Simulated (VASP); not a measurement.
Calculation: PBEsol GGA with spin-orbit coupling, VASP's PBE PAW potentials (set 64) (plane waves; VASP).

A VASP calculation is set up with these files.

KPOINTS_OPT:
```
k-points along high-symmetry lines
8
Line-mode
Reciprocal
  0.000000   0.000000   0.000000 ! GAMMA
  0.500000   0.000000   0.500000 ! X

  0.500000   0.000000   0.500000 ! X
  0.625000   0.250000   0.625000 ! U

  0.375000   0.375000   0.750000 ! K
  0.000000   0.000000   0.000000 ! GAMMA

  0.000000   0.000000   0.000000 ! GAMMA
  0.500000   0.500000   0.500000 ! L

  0.500000   0.500000   0.500000 ! L
  0.500000   0.250000   0.750000 ! W

  0.500000   0.250000   0.750000 ! W
  0.500000   0.000000   0.500000 ! X
```

File POSCAR:
```
Mg2Ge
1
    0.0000000000     3.1769308785     3.1769308785
    3.1769308785     0.0000000000     3.1769308785
    3.1769308785     3.1769308785    -0.0000000000
Mg Ge
2 1
Direct
  0.2500000000   0.2500000000   0.2500000000
  0.7500000000   0.7500000000   0.7500000000
  0.0000000000   1.0000000000   0.0000000000
```

INCAR:
```
! general
SYSTEM    =Mg2Ge
PREC      =Accurate
ENCUT     =400
LREAL     =.FALSE.
LASPH     =.TRUE.

! electronic loop
EDIFF     =1E-6   ! SCF stop (eV)
NELM      =100   ! most electronic steps
ALGO      =Normal   ! blocked Davidson
LMAXMIX   =4

! smearing
ISMEAR    =0   ! Gaussian
SIGMA     =0.05

! functional
GGA       =PS   ! PBEsol
GGA_COMPAT=.FALSE.

! spin
MAGMOM    =9*0
LSORBIT   =.TRUE.

! output
LWAVE     =.FALSE.
LCHARG    =.FALSE.
```

### KPOINTS
```
Automatic mesh
0
Gamma
7 7 7
0 0 0
```

POTCAR, in this order: Mg Ge_d (PBE.64 set). Program: vasp_ncl.

The run wrote:

**OSZICAR**
```
       N       E                     dE             d eps       ncg     rms          rms(c)
DAV:   1     0.108335242052E+03    0.10834E+03   -0.75011E+03  1212   0.207E+03
DAV:   2     0.833103008589E+01   -0.10000E+03   -0.96912E+02  1064   0.513E+02
DAV:   3    -0.906802109320E+01   -0.17399E+02   -0.17205E+02  1246   0.137E+02
DAV:   4    -0.976217536780E+01   -0.69415E+00   -0.69339E+00  1244   0.310E+01
DAV:   5    -0.977641882123E+01   -0.14243E-01   -0.14239E-01  1218   0.467E+00    0.334E+00
DAV:   6    -0.934086629975E+01    0.43555E+00   -0.54977E-01  1234   0.395E+00    0.171E+00
DAV:   7    -0.924562345737E+01    0.95243E-01   -0.29495E-01  1220   0.395E+00    0.520E-01
DAV:   8    -0.924426149319E+01    0.13620E-02   -0.17496E-02  1248   0.206E+00    0.307E-01
DAV:   9    -0.924415657568E+01    0.10492E-03   -0.43377E-04  1224   0.266E-01    0.912E-02
DAV:  10    -0.924406577223E+01    0.90803E-04   -0.57451E-04  1284   0.445E-01    0.166E-02
DAV:  11    -0.924406272961E+01    0.30426E-05   -0.59161E-05  1234   0.613E-02    0.747E-03
DAV:  12    -0.924406314774E+01   -0.41813E-06   -0.55390E-06   994   0.160E-02
   1 F= -.92440631E+01 E0= -.92440315E+01  d E =-.632559E-04  mag=    -0.0000     0.0000    -0.0000
       N       E                     dE             ncg
       N       E                     dE             ncg
       N       E                     dE             ncg
```

OUTCAR:
```
------------------------ aborting loop because EDIFF is reached ----------------------------------------
  FORCE on cell =-STRESS in cart. coord.  units (eV):
  Direction    XX          YY          ZZ          XY          YZ          ZX
  --------------------------------------------------------------------------------------
  Total        0.0238147      0.0238147      0.0238147      0.0000000      0.0000000      0.0000000
  in kB        0.5949812      0.5949812      0.5949812      0.0000000      0.0000000      0.0000000
  external PRESSURE =       0.5949812 kB  Pullay stress =       0.0000000 kB
  volume of cell :       64.13
      direct lattice vectors                 reciprocal lattice vectors
     0.000000000  3.176930878  3.176930878    -0.157384601  0.157384601  0.157384601
     3.176930878  0.000000000  3.176930878     0.157384601 -0.157384601  0.157384601
     3.176930878  3.176930878  0.000000000     0.157384601  0.157384601 -0.157384601
  FREE ENERGIE OF THE ION-ELECTRON SYSTEM (eV)
  ---------------------------------------------------
  free  energy   TOTEN  =        -9.2440631477 eV

  energy  without entropy=       -9.2439998918  energy(sigma->0) =       -9.24403152

 Ion:    1  E_soc:     -0.0000608

 Ion:    2  E_soc:     -0.0000608

 Ion:    3  E_soc:     -0.0185715
```
(Selected blocks of OUTCAR.)

The compound is Mg2Ge in the antifluorite structure. It was relaxed first.
